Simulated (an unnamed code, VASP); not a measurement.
# Cross-check of HC6 (zigzag C ribbon N=6 H edges) between VASP and the unnamed code

Wanted: the spread between two codes on one cell, functional and k mesh. Of the first pair: The structure shown is the start of the unnamed-code relaxation below; VASP solves that cell, so the two are compared at the walk's first step.

Calculated with the unnamed code; plane waves, with VASP 6.6.1 beside it; PBE.

**1. Set-up**

The cell holds 14 atoms: 2 H and 12 C. Its edges and angles: a = 20.500 Å, b = 7.000 Å, c = 2.460 Å, α = 90.0°, β = 90.0°, γ = 90.0°. Vacuum lies along a and b. The structure's axis is c.

**2. The unnamed code: relaxation, PBE**

The unnamed code runs on its default PAW (the set named soft_2) files.

The two programs are compared at the cell with which this relaxation starts, whose forces are those of its first step.

Contents of input.yaml:

```yaml
crystal:
  lattice:
    - [20.5, 0.0, 0.0]
    - [0.0, 7.0, 0.0]
    - [0.0, 0.0, 2.4595121467]
  atoms:
    - { symbol: H, position: [0.170731707, 0.5, 0.0] }
    - { symbol: C, position: [0.222926829, 0.5, 0.0], spin: 0.5 }
    - { symbol: C, position: [0.361463415, 0.5, 0.0] }
    - { symbol: C, position: [0.430731707, 0.5, 0.0] }
    - { symbol: C, position: [0.569268293, 0.5, 0.0] }
    - { symbol: C, position: [0.638536585, 0.5, 0.0] }
    - { symbol: C, position: [0.777073171, 0.5, 0.0], spin: -0.5 }
    - { symbol: H, position: [0.829268293, 0.5, 0.0] }
    - { symbol: C, position: [0.257560976, 0.5, 0.5] }
    - { symbol: C, position: [0.326829268, 0.5, 0.5] }
    - { symbol: C, position: [0.465365854, 0.5, 0.5] }
    - { symbol: C, position: [0.534634146, 0.5, 0.5] }
    - { symbol: C, position: [0.673170732, 0.5, 0.5] }
    - { symbol: C, position: [0.742439024, 0.5, 0.5] }
magnetization:
  spin_polarized: true
kpoints:
  mp_grid: { grid: [1, 1, 33] }
scf:
  occupations: { method: fermi_dirac, width: 0.05 }
hamiltonian:
  xc: pbe
relax:
  cell: { fix: [a, b, alpha, beta, gamma] }
  max_steps: 60
```

On the command line:

```sh
$ dft run input.yaml --threads 8 --pin off --max-ram 16384MiB --backend cpu --events-out ev --progress --plain --runs-dir out
```

Numbers of over 12 decimals in the logs are rounded to 6 here.

The log of the run:

```text
Engine: dft, aarch64-unknown-linux-gnu
Pseudopotentials: kind: paw
Pseudopotential: H, paw, valence charge 1, recommended cutoff 420 eV (normal), H.paw
Pseudopotential: C, paw, valence charge 4, recommended cutoff 420 eV (normal), C.paw
Functional definition: PBE
  parameter kappa = 0.804
  parameter beta = 0.066725
  exchange = pbe_x(kappa = kappa, mu = beta*pi^2/3)
  correlation = pbe_c(beta = beta)
Crystal: 14 atoms, lattice volume = 352.940 Å³
Basis set: ecut = 420 eV, 6879 PW (Γ), exchange–correlation on 288×96×36 points (8 copies of the dense FFT grid, shifted against one another)
Bands: 40, of which v1, the nominal top of the filled ones, is band 25 counted from 1 (24 counted from 0)
Symmetry: 4 space group operations
Space group: Pmm2 (ITA 25), of the structure as read, at distance tolerance 7.1e-5 Å
Magnetic group: BNS 47.251 (UNI 349), of the structure as read, at distance tolerance 7.1e-5 Å
k-points: 17 of 33
Non-local potential: H, projectors of the file, l = 0: 2, l = 1: 1
Non-local potential: C, projectors of the file, l = 0: 2, l = 1: 2, l = 2: 1
PAW form: soft (Blöchl's): semilocal exchange-correlation on the pseudo side does not see the compensation charge
PAW one-centre angular grid: H, 110 points (default); XC on 64 Gauss nodes
PAW one-centre angular grid: C, 110 points (default); XC on 64 Gauss nodes
Initial density: superposition of atomic densities (neutral atoms: chi_scale 0, normalization atom)
Starting moments: Σ|m| = 1 μB on 2 of 14 sites
Starting magnetic order: antiferromagnet; an inversion exchanges its spin sublattices: spin-degenerate at every k-point
Initial wavefunctions: pseudopotential atomic-orbital guess
Functional: x = pbe(κ = 0.804, μ = 0.219515), c = pbe(β = 0.066725)
SCF iter   1: F=—  HF=-3050.579550 eV  |F-HF|=—  |Δ(HF+E_count)|=         —  Δρ=3.85e-2 (↑3.85e-2 ↓3.85e-2)  dr2=2.01e1  dr2_m=6.77e-2  M=0.000 μB ∫|m|=0.684 μB  β_m=0.30  ethr=3.10e-3  ⟨swp⟩=7.4  Hψ=6996  notcnv=0  defer=91
preconditioner: auto → Resta (q_TF=auto, 1.970 Å⁻¹)  ε∞=1.7  [insulator: Δε(μ)=0.366 eV  Ē_g=16.332 eV  σ=0.050 eV  W_gap=0.95  n_scr=44 (ndim 8)  ℏωp=14.0 eV  f_vac=0.552  D(μ)=0.21/eV (n_scr^D=2)  ε∞_Penn≈1.7  vacuum switching on, ρ_ref=1.9e-2 e/Å³]
spin=Collinear: Resta preconditioning applied to the charge; magnetization (m = ρ↑ − ρ↓) channel mixes plain (no charge-response kernel on spin).
SCF iter   2: F=—  HF=-3045.589492 eV  |F-HF|=—  |Δ(HF+E_count)|=    4.99e0  Δρ=2.49e-2 (↑2.49e-2 ↓2.49e-2)  dr2=7.99e0  dr2_m=3.61e-2  M=0.000 μB ∫|m|=0.705 μB  β_m=0.30  ethr=3.10e-3  ⟨swp⟩=2.8  Hψ=2870  notcnv=0  defer=260
SCF iter   3: F=—  HF=-3042.563565 eV  |F-HF|=—  |Δ(HF+E_count)|=    3.03e0  Δρ=5.74e-3 (↑5.74e-3 ↓5.74e-3)  dr2=2.14e-1  dr2_m=2.01e-2  M=-0.000 μB ∫|m|=0.712 μB  β_m=0.30  ethr=3.10e-3  ⟨swp⟩=4.9  Hψ=3448  notcnv=0  defer=265
SCF iter   4: F=—  HF=-3042.536407 eV  |F-HF|=—  |Δ(HF+E_count)|=   2.72e-2  Δρ=2.48e-3 (↑2.46e-3 ↓2.48e-3)  dr2=2.72e-2  dr2_m=1.09e-2  M=0.000 μB ∫|m|=0.735 μB  β_m=1.00  ethr=4.27e-4  ⟨swp⟩=3.9  Hψ=2424  notcnv=0  defer=252
SCF iter   5: F=—  HF=-3042.548354 eV  |F-HF|=—  |Δ(HF+E_count)|=   1.19e-2  Δρ=9.29e-4 (↑9.28e-4 ↓9.29e-4)  dr2=4.71e-3  dr2_m=6.11e-4  M=-0.000 μB ∫|m|=0.796 μB  β_m=0.30  ethr=5.43e-5  ⟨swp⟩=2.7  Hψ=2195  notcnv=0  defer=248
SCF iter   6: F=—  HF=-3042.549793 eV  |F-HF|=—  |Δ(HF+E_count)|=   1.44e-3  Δρ=5.99e-4 (↑5.93e-4 ↓5.99e-4)  dr2=1.63e-3  dr2_m=4.56e-4  M=0.000 μB ∫|m|=0.809 μB  β_m=1.00  ethr=9.43e-6  ⟨swp⟩=1.0  Hψ=1142  notcnv=0  defer=248
SCF iter   7: F=—  HF=-3042.551118 eV  |F-HF|=—  |Δ(HF+E_count)|=   1.33e-3  Δρ=2.13e-4 (↑2.13e-4 ↓2.02e-4)  dr2=8.43e-5  dr2_m=1.12e-4  M=-0.000 μB ∫|m|=0.843 μB  β_m=1.00  ethr=3.25e-6  ⟨swp⟩=2.1  Hψ=1976  notcnv=0  defer=248
SCF iter   8: F=—  HF=-3042.551493 eV  |F-HF|=—  |Δ(HF+E_count)|=   3.74e-4  Δρ=1.20e-4 (↑1.11e-4 ↓1.20e-4)  dr2=2.75e-5  dr2_m=3.48e-5  M=0.000 μB ∫|m|=0.863 μB  β_m=1.00  ethr=1.69e-7  ⟨swp⟩=2.0  Hψ=2104  notcnv=0  defer=248
SCF iter   9: F=—  HF=-3042.551548 eV  |F-HF|=—  |Δ(HF+E_count)|=   5.55e-5  Δρ=6.90e-5 (↑6.90e-5 ↓6.51e-5)  dr2=1.01e-5  dr2_m=1.07e-5  M=-0.000 μB ∫|m|=0.874 μB  β_m=1.00  ethr=5.50e-8  ⟨swp⟩=2.0  Hψ=1964  notcnv=0  defer=248
SCF iter  10: F=—  HF=-3042.551610 eV  |F-HF|=—  |Δ(HF+E_count)|=   6.16e-5  Δρ=3.32e-5 (↑3.32e-5 ↓3.32e-5)  dr2=5.91e-7  dr2_m=3.37e-6  M=-0.000 μB ∫|m|=0.881 μB  β_m=0.30  ethr=2.02e-8  ⟨swp⟩=2.0  Hψ=1962  notcnv=0  defer=248
[...]
spin-set hold released at iteration 10 (site moments contracting): the magnetisation degrees of freedom join the quasi-Newton model from the next iteration; the mixer history was flushed
[...]
Crystal: 14 atoms, lattice volume = 353.571 Å³
[...]
spin=Collinear: Resta preconditioning applied to the charge; magnetization (m = ρ↑ − ρ↓) channel mixes plain (no charge-response kernel on spin).
[...]
iter 5 did not close the SCF: its close was put off for a magnetic moment that had not settled (scf_convergence_deferred on its scf_iter line)
[...]
preconditioner: auto → Resta (q_TF=auto, 1.969 Å⁻¹)  ε∞=2.0  [insulator: Δε(μ)=0.483 eV  Ē_g=14.219 eV  σ=0.050 eV  W_gap=0.98  n_scr=44 (ndim 8)  ℏωp=14.0 eV  f_vac=0.608  D(μ)=0.08/eV (n_scr^D=0)  ε∞_Penn≈2.0  vacuum switching on, ρ_ref=1.5e-2 e/Å³]
spin=Collinear: Resta preconditioning applied to the charge; magnetization (m = ρ↑ − ρ↓) channel mixes plain (no charge-response kernel on spin).
SCF iter   2: F=—  HF=-3042.613088 eV  |F-HF|=—  |Δ(HF+E_count)|=   1.62e-4  Δρ=5.29e-6 (↑5.29e-6 ↓5.28e-6)  dr2=2.43e-8  dr2_m=2.57e-10  M=-0.000 μB ∫|m|=0.864 μB  β_m=0.46  ethr=1.12e-10  ⟨swp⟩=3.0  Hψ=2822  notcnv=0  defer=14
SCF iter   3: F=—  HF=-3042.613132 eV  |F-HF|=—  |Δ(HF+E_count)|=   4.38e-5  Δρ=2.72e-6 (↑2.70e-6 ↓2.72e-6)  dr2=1.05e-8  dr2_m=1.17e-10  M=0.000 μB ∫|m|=0.864 μB  β_m=0.58  ethr=4.85e-11  ⟨swp⟩=2.7  Hψ=2347  notcnv=0  defer=14
SCF iter   4: F=—  HF=-3042.613156 eV  |F-HF|=—  |Δ(HF+E_count)|=   2.43e-5  Δρ=5.85e-7 (↑5.85e-7 ↓5.01e-7)  dr2=1.00e-8  dr2_m=3.61e-11  M=-0.000 μB ∫|m|=0.864 μB  β_m=0.45  ethr=2.09e-11  ⟨swp⟩=2.7  Hψ=2282  notcnv=0  defer=14
SCF iter   5: F=—  HF=-3042.613157 eV  |F-HF|=—  |Δ(HF+E_count)|=   5.22e-7  Δρ=2.01e-7 (↑1.97e-7 ↓2.01e-7)  dr2=3.50e-10  dr2_m=2.32e-11  M=0.000 μB ∫|m|=0.864 μB  β_m=0.59  ethr=2.00e-11  ⟨swp⟩=1.9  Hψ=1509  notcnv=0  defer=14
SCF iter   6: F=-3042.613157 eV  HF=-3042.613157 eV  |F-HF|=2.30e-9  |Δ(HF+E_count)|=   1.70e-8  Δρ=1.05e-7 (↑1.05e-7 ↓9.74e-8)  dr2=1.28e-10  dr2_m=1.12e-11  M=0.000 μB ∫|m|=0.864 μB  ethr=1.00e-12  ⟨swp⟩=4.7  Hψ=4098  notcnv=0
SCF 6 converged in 6 iterations: F = -3042.613157 eV  dr2 = 1.28e-10
relax step   6: F+E_penalty+E_count = -3042.61315682 eV  Δ(F+E_penalty+E_count) = -8.152e-4 eV  max|allowed force component| = 2.107e-3 eV/Å  Δτ_max = 0.0000 Å  P = +0.034 GPa  Ω = 353.571 Å³  fix = [a, b, alpha, beta, gamma]  reactions: a -0.002, b +0.119 GPa  stress off target by 1.59e-2 GPa on what of the cell is left free  SCF on the basis re-selected at this cell (its energy is not comparable with the rows above)  (6 SCF iters)
basis re-selected at this cell: Δ(F+E_penalty+E_count) = -8.152e-4 eV, ΔP = +0.002 GPa vs the last step (what re-selecting the basis moved, of the pressure what is left beyond the Pulay correction that the steps carried, after the strain that the cell walked since its last selection, with what the two solves' SCF thresholds leave and, on support functions, any second-order correction that the steps lacked; it is no m [...]
SCF converged after 6 iterations
Magnetization: 0.0000 μB (25.0000 up, 25.0000 down)
Absolute magnetization: 0.8635 μB (∫|ρ↑−ρ↓|, with the PAW one-centre terms)
Spin contamination: 0.2585 ħ² per cell (⟨S²⟩ above its minimum at these occupations)
Per-site moments (μB) at R_I (Å): [(-0.00210074, 0.450479), (0.054449, 0.450479), (-0.012270, 0.585881), (0.012408, 0.586430), (-0.012408, 0.586430), (0.012270, 0.585881), (-0.054449, 0.450479), (0.00210074, 0.450479), (-0.022820, 0.580768), (0.029300, 0.585881), (-0.00922249, 0.586430), (0.00922249, 0.586430), (-0.029300, 0.585881), (0.022820, 0.580768)]
Free energy (F): -3042.613157 eV
Harris-Foulkes:  -3042.613157 eV  (|F-HF|=2.30e-9)
Internal energy: -3042.611894 eV  (E = F + TS)
E sigma→0 (E₀):  -3042.612525 eV
Entropy (-TS):   -0.001263 eV (-0.090 meV/atom)
Fermi energy:    -0.612938 eV
--- Per-component energies (eV) ---
  E_band       = -474.836864
  E_kinetic    = 1115.578506
  E_local      = -10838.580457  (includes V_loc(G=0)·N_el)
  E_nonlocal   = 331.060237
  E_hartree    = 4867.276347
  E_xc         = -592.780479
  E_vxc        = -734.542981  (∫ρ·V_xc dr)
  E_paw        = -1193.144813  (= ΣΔE_a)
  E_vpaw       = -82.902890  (= ΣTr[D̂ρ^β])
  E_aug_tail   = -0.002658  (compensation charges beyond the density's cutoff)
  E_ewald      = 3267.981422
  E_smearing   = -0.001263  (= −TS)
  E_closure    = 0.000000  (closes the sum)
  Σ components = -3042.613157   (vs F -3042.613157, Δ=0.00e0)
--- Forces (eV/Å), atoms counted from 1 ---
  atom   1  H     -0.00151651     0.00000000     0.00000000
  atom   2  C      0.00191266    -0.00000000    -0.00000000
  atom   3  C     -0.00210249     0.00000000     0.00000000
  atom   4  C      0.00058299    -0.00000000    -0.00000000
  atom   5  C     -0.00058276     0.00000000     0.00000000
  atom   6  C      0.00210685    -0.00000000    -0.00000000
  atom   7  C     -0.00191386     0.00000000     0.00000000
  atom   8  H      0.00150670    -0.00000000    -0.00000000
  atom   9  C      0.00168602    -0.00000000    -0.00000000
  atom  10  C     -0.00087558     0.00000000     0.00000000
  atom  11  C     -0.00095104     0.00000000     0.00000000
  atom  12  C      0.00095107    -0.00000000    -0.00000000
  atom  13  C      0.00088186    -0.00000000    -0.00000000
  atom  14  C     -0.00168758     0.00000000     0.00000000
  max |Σ_I F_I| component: 1.65e-6 eV/Å
--- Stress (GPa, compression-positive) ---
       -0.002084      -0.000000       0.000000
       -0.000000       0.118969       0.000000
        0.000000       0.000000      -0.015916
  P = ⅓ Tr σ = 0.0337 GPa (0.337 kbar)
--- Relaxed structure (5 steps of the walk, 5 accepted, 1 SCFs on fresh bases) ---
  F+E_penalty+E_count = -3042.61315682 eV   max|allowed force component| = 2.107e-3 eV/Å   (the final SCF, on the basis selected at the relaxed cell)
  cell:  # Å, volume = 353.5705 Å³
    - [20.5, 0, 0]
    - [0, 7.0, 0]
    - [0, 0, 2.463906]
  atoms:
    - { symbol: H, position: [0.169332, 0.5, 0] }
    - { symbol: C, position: [0.222604, 0.5, 0] }
    - { symbol: C, position: [0.360714, 0.5, 0.0] }
    - { symbol: C, position: [0.430526, 0.5, 0.0] }
    - { symbol: C, position: [0.569474, 0.5, 0] }
    - { symbol: C, position: [0.639286, 0.5, 0] }
    - { symbol: C, position: [0.777396, 0.5, 0.0] }
    - { symbol: H, position: [0.830668, 0.5, 0.0] }
    - { symbol: C, position: [0.255852, 0.5, 0.5] }
    - { symbol: C, position: [0.326235, 0.5, 0.5] }
    - { symbol: C, position: [0.465136, 0.5, 0.5] }
    - { symbol: C, position: [0.534864, 0.5, 0.5] }
    - { symbol: C, position: [0.673765, 0.5, 0.5] }
    - { symbol: C, position: [0.744148, 0.5, 0.5] }
```

Elapsed: 48 s, on 8 threads of Arm Neoverse V1, shared host; peak memory 1.1 GiB.

The column dr2 measures how far the density is from self-consistency, as an energy; F and HF (Harris–Foulkes) agree once it is small.

(Continued in part 2 of 2.)

[Lines on the potential files, build, host, timing and source positions are cut from VASP's logs without a mark.]

[Logs are printed without paths, hosts, clocks, repeated set-up lines and the standing remarks that a program may print on its own settings, such as how far it seeks lower states.]

[Hosts, paths, dates, database ids (printed as entryN), source tags and the programs' standing remarks are cut or masked in the printed files.]

[VASP runs that did not converge can be left out without a line of their own.]
